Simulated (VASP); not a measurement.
# BaHI (P1) in VASP: a series of runs, part 2 of 2

VASP 6.6.1. The steps go on from the part before.

### Step 3. Single point, PBE

This run uses another cell than the first one, of 31.08 Å³/atom.

Contents of INCAR:

```
SYSTEM = BaHI
ALGO     = Normal         ! electronic algorithm
EDIFF    = 1E-6           ! SCF threshold, eV
ENCUT    = 400            ! plane-wave cutoff, eV
GGA      = PE             ! functional
GGA_COMPAT= .FALSE.      
ISIF     = 2              ! what is computed and relaxed
ISMEAR   = -1             ! smearing method
LASPH    = .TRUE.         ! aspherical terms in the spheres
LCHARG   = .TRUE.         ! write CHGCAR
LELF     = .TRUE.         ! ELF
LREAL    = .FALSE.        ! projectors in reciprocal space
LVHAR    = .TRUE.       
LWAVE    = .FALSE.        ! write WAVECAR
NBANDS   = 27             ! bands
NELM     = 120            ! most SCF steps
PREC     = Accurate       ! precision mode
SIGMA    = 0.1            ! smearing width, eV
```

Contents of KPOINTS:

```
k-points
0
G
  3 3 2
  0 0 0
```

Contents of POSCAR:

```
BaHI
1.0
    4.8540550000      0.0058500000     -0.0016570000
    0.0058500000      4.8501290000     -0.0054780000
   -0.0026990000     -0.0089250000      7.9196970000
Ba H I
2 2 2
Direct
    0.9837909579      0.5029467956      0.1884611601
    0.4677909350      0.9955820712      0.8077369536
    0.0064103840      0.9723912853      0.9880865873
    0.5043143140      0.5371941132      0.0096342572
    0.0020322974      0.4864574843      0.6756796607
    0.5110982316      0.9987176406      0.3176824650
```

Potentials or basis: VASP PAW PBE potentials, release 64 (Ba_sv, H, I).

Run with:

```bash
cat potpaw_PBE.64/Ba_sv/POTCAR potpaw_PBE.64/H/POTCAR potpaw_PBE.64/I/POTCAR > POTCAR
mpirun -np 1 vasp_std > vasp.out
```

OUTCAR:

```text
SYSTEM = BaHI
   EDIFF = 1E-6
   ENCUT = 400
   GGA = PE
   ISIF = 2
   ISMEAR = -1
   LASPH = .TRUE.
   LREAL = .FALSE.
   NELM = 120
   PREC = Accurate

 ion  position               nearest neighbor table
   1  0.984  0.503  0.188-   4 2.73   3 2.78   6 3.47   6 3.51   6 3.66   6 3.68   5 3.86   5 4.06
                             2 4.52   2 4.54   2 4.59   2 4.63
   2  0.468  0.996  0.808-   3 2.66   4 2.75   5 3.44   5 3.51   5 3.68   5 3.73   6 3.89   6 4.04
                             1 4.52   1 4.54   1 4.59   1 4.63
   3  0.006  0.972  0.988-   2 2.66   1 2.78
   4  0.504  0.537  0.010-   1 2.73   2 2.75
   5  0.002  0.486  0.676-   2 3.44   2 3.51   2 3.68   2 3.73   1 3.86   1 4.06
   6  0.511  0.999  0.318-   1 3.47   1 3.51   1 3.66   1 3.68   2 3.89   2 4.04

  LATTYP: Found a triclinic cell.
 ALAT       =    13.4328584211
 B/A-ratio  =     0.3613571033
 C/A-ratio  =     1.2324162417
 COS(alpha) =     0.0000525903
 COS(beta)  =     0.6687475187
 COS(gamma) =     0.7231820055

  Lattice vectors:

 A1 = (  -9.7112610000,  -4.8529040000,  -7.9109050000)
 A2 = (  -4.8540550000,  -0.0058500000,   0.0016570000)
 A3 = (  -0.0004520000,  -4.8322790000, -15.8339160000)

Analysis of symmetry for initial positions (statically):
=====================================================================
 Subroutine PRICEL returns:
 Original cell was already a primitive cell.

 Routine SETGRP: Setting up the symmetry group for a
 triclinic supercell.

 Subroutine GETGRP returns: Found  1 space group operations
 (whereof  1 operations were pure point group operations)
 out of a pool of  2 trial point group operations.

The static configuration has the point symmetry C_1 .

Analysis of symmetry for dynamics (positions and initial velocities):
=====================================================================
 Subroutine PRICEL returns:
 Original cell was already a primitive cell.

 Routine SETGRP: Setting up the symmetry group for a
 triclinic supercell.

 Subroutine GETGRP returns: Found  1 space group operations
 (whereof  1 operations were pure point group operations)
 out of a pool of  2 trial point group operations.

The dynamic configuration has the point symmetry C_1 .

 Subroutine INISYM returns: Found  1 space group operations
 (whereof  1 operations are pure point group operations),
 and found     1 'primitive' translations

----------------------------------------------------------------------------------------

                                     Primitive cell

  volume of cell :     186.4513

  direct lattice vectors                    reciprocal lattice vectors
     4.854055000  0.005850000 -0.001657000     0.206013646 -0.000248405  0.000069929
     0.005850000  4.850129000 -0.005478000    -0.000248405  0.206180645  0.000232268
    -0.002699000 -0.008925000  7.919697000     0.000042931  0.000142562  0.126267632

  length of vectors
     4.854058808  4.850135622  7.919702489     0.206013808  0.206180925  0.126267720

  position of ions in fractional coordinates (direct lattice)
     0.983790958  0.502946796  0.188461160
     0.467790935  0.995582071  0.807736954
     0.006410384  0.972391285  0.988086587
     0.504314314  0.537194113  0.009634257
     0.002032297  0.486457484  0.675679661
     0.511098232  0.998717641  0.317682465

[... 39 lines left out ...]
  0.000000  0.333333  0.000000      2.000000
  0.333333  0.333333  0.000000      2.000000
 -0.333333  0.333333 -0.000000      2.000000
 -0.000000 -0.000000  0.500000      1.000000
  0.333333  0.000000  0.500000      2.000000
 -0.000000  0.333333  0.500000      2.000000
  0.333333  0.333333  0.500000      2.000000
 -0.333333  0.333333  0.500000      2.000000
   k-points           NKPTS =     10   k-points in BZ     NKDIM =     10   number of bands    NBANDS=     27
   number of dos      NEDOS =    301   number of ions     NIONS =      6
   total plane-waves  NPLWV =  55296
   dimension x,y,z NGX =    32 NGY =   32 NGZ =   54
   dimension x,y,z NGXF=    64 NGYF=   64 NGZF=  108
   ions per type =               2   2   2
   NGX,Y,Z   is equivalent  to a cutoff of  10.96, 10.97, 11.34 a.u.
   NGXF,Y,Z  is equivalent  to a cutoff of  21.92, 21.94, 22.67 a.u.
 SYSTEM =  BaHI
   PREC   = accura    normal or accurate (medium, high low for compatibility)
   ISTART =      0    job   : 0-new  1-cont  2-samecut
   ICHARG =      2    charge: 1-file 2-atom 10-const
   ISPIN  =      1    spin polarized calculation?
   LNONCOLLINEAR =      F non collinear calculations
   LSORBIT =      F    spin-orbit coupling
   LASPH  =      T    aspherical Exc in radial PAW
   ENCUT  =  400.0 eV  29.40 Ry    5.42 a.u.   7.92  7.91 12.92*2*pi/ulx,y,z
   NELM   =    120;   NELMIN=  2; NELMDL= -5     # of ELM steps
   EDIFF  = 0.1E-05   stopping-criterion for ELM
   LREAL  =      F    real-space projection
   EDIFFG = 0.1E-04   stopping-criterion for IOM
   NSW    =      0    number of steps for IOM
   IBRION =     -1    ionic relax: 0-MD 1-quasi-New 2-CG
   NFREE  =      0    steps in history (QN), initial steepest desc. (CG)
   ISIF   =      2    stress and relaxation
   ISYM   =      2    0-nonsym 1-usesym 2-fastsym
   POTIM  = 0.5000    time-step for ionic-motion
   TEBEG  =    0.0;   TEEND  =   0.0 temperature during run
   PSTRESS=    0.0 pullay stress
   NELECT =      36.0000    total number of electrons
   NUPDOWN=      -1.0000    fix difference up-down
   EMIN   =  10.00;   EMAX   =-10.00  energy-range for DOS
   EFERMI =   0.00;   METHOD = LEGACY
   ISMEAR =    -1;   SIGMA  =   0.10  broadening in eV -4-tet -1-fermi 0-gaus
   EFERMI_NEDOS =   21; number of points for ismear=-14 and -15
   IALGO  =     38    algorithm
   IMIX   =      4    mixing-type and parameters
     AMIX     =   0.40;   BMIX     =  1.00
     AMIX_MAG =   1.60;   BMIX_MAG =  1.00
  volume/ion in A,a.u.               =      31.08       209.71
  Fermi-wavevector in a.u.,A,eV,Ry     =   0.946209  1.788076 12.181461  0.895312
  Thomas-Fermi vector in A             =   2.074185
   LORBIT       =      0    0 simple, 1 ext, 2 COOP (PROOUT), +10 PAW based schemes
   GGA     = PE    functional components
   LHFCALC =     F    Hartree Fock is set to
   AEXX    =    0.0000 exact exchange contribution
   IVDW    =     0    specifies the selected vdW correction
   LEPSILON=     F    determine dielectric tensor
   LRPA    =     F    only Hartree local field effects (RPA)
 non-spin polarized calculation
  energy-cutoff  :      400.00
  volume of cell :      186.45
 maximum number of plane-waves:      3398
   NGX = 15   NGY = 15   NGZ = 25

 number of electron      36.0000002 magnetization

 Free energy of the ion-electron system (eV)
  ---------------------------------------------------
  ext. energy  EPLUGINS =         0.00000000
  ---------------------------------------------------
  free energy    TOTEN  =       -20.62944753 eV

  energy without entropy =      -20.62944576  energy(sigma->0) =      -20.62944664

 E-fermi :   3.1018     XC(G=0):  -8.1865

 val. band max:        1.8651975339   @ k =  -0.0000  -0.0000   0.5000
 cond. band min:       4.3105549021   @ k =  -0.0000  -0.0000   0.5000
 fundamental gap:      2.4453573682
 Fermi energy:         3.1017625538

 k-point     1 :       0.0000    0.0000    0.0000
  band No.  band energies     occupation
      1     -25.1306      2.00000
      2     -25.1085      2.00000
      3     -10.6582      2.00000
      4     -10.4441      2.00000
      5     -10.3174      2.00000
      6     -10.2758      2.00000
[... 289 lines left out ...]
     26       7.2200      0.00000
     27       7.5120      0.00000

------------------------ aborting loop because EDIFF is reached ----------------------------------------

  FORCE on cell =-STRESS in cart. coord.  units (eV):
  Direction    XX          YY          ZZ          XY          YZ          ZX
  --------------------------------------------------------------------------------------
  -------------------------------------------------------------------------------------
  Total       -0.9352820     -0.4270104     -0.7876537     -0.1684958      0.3781730     -0.0957343
  in kB       -8.0368870     -3.6693046     -6.7683150     -1.4478863      3.2496444     -0.8226460
  external PRESSURE =      -6.1581689 kB  Pullay stress =       0.0000000 kB

 VOLUME and BASIS-vectors are now :
 -----------------------------------------------------------------------------
  energy-cutoff  :      400.00
  volume of cell :      186.45
      direct lattice vectors                 reciprocal lattice vectors
     4.854055000  0.005850000 -0.001657000     0.206013646 -0.000248405  0.000069929
     0.005850000  4.850129000 -0.005478000    -0.000248405  0.206180645  0.000232268
    -0.002699000 -0.008925000  7.919697000     0.000042931  0.000142562  0.126267632

 POSITION                                       TOTAL-FORCE (eV/Angst)
 -----------------------------------------------------------------------------------
      4.77781      2.44343      1.48817         0.247303      0.014879     -0.592479
      2.27433      4.82423      6.39080         0.411468     -0.100415      0.561292
      0.03414      4.70744      7.82001        -0.110166      0.136426      0.116759
      2.45109      2.60833      0.07252        -0.106334     -0.216893     -0.123681
      0.01089      2.35336      5.34851        -0.224898      0.083218     -0.392624
      2.48588      4.84406      2.50963        -0.217373      0.082784      0.430733
 -----------------------------------------------------------------------------------
    total drift:                                0.000044      0.000179     -0.000020

  FREE ENERGIE OF THE ION-ELECTRON SYSTEM (eV)
  ---------------------------------------------------
  free  energy   TOTEN  =       -20.6294475263 eV

  energy  without entropy=      -20.6294457586  energy(sigma->0) =      -20.62944664
```

It took 40 s on 1 thread of Intel Xeon 8481C, shared host; peak memory 0.23 GiB.

Results:

- Free energy: -20.6294 eV
- Pressure: -0.6 GPa
- Largest force: 0.703 eV/Å
- Band gap on the k mesh: 2.45 eV

Forces in eV/Å, atoms in the order of the input:
```
Ba   0.247  0.015 -0.592
Ba   0.411 -0.100  0.561
H   -0.110  0.136  0.117
H   -0.106 -0.217 -0.124
I   -0.225  0.083 -0.393
I   -0.217  0.083  0.431
```

Levels at points of the mesh, in eV from the valence-band top:
```tsv
k point	band 16	band 17	band 18	band 19	band 20	band 21
(0.00, 0.00, 0.00)	-1.49	-0.95	-0.91	2.81	3.46	3.56
(0.00, 0.00, 0.50)	-1.45	-0.91	0.00	2.45	3.46	3.72
```

Caveat: the k points lie up to 0.43 Å⁻¹ apart; spin-orbit coupling is left out, which moves the levels of the heavy elements.
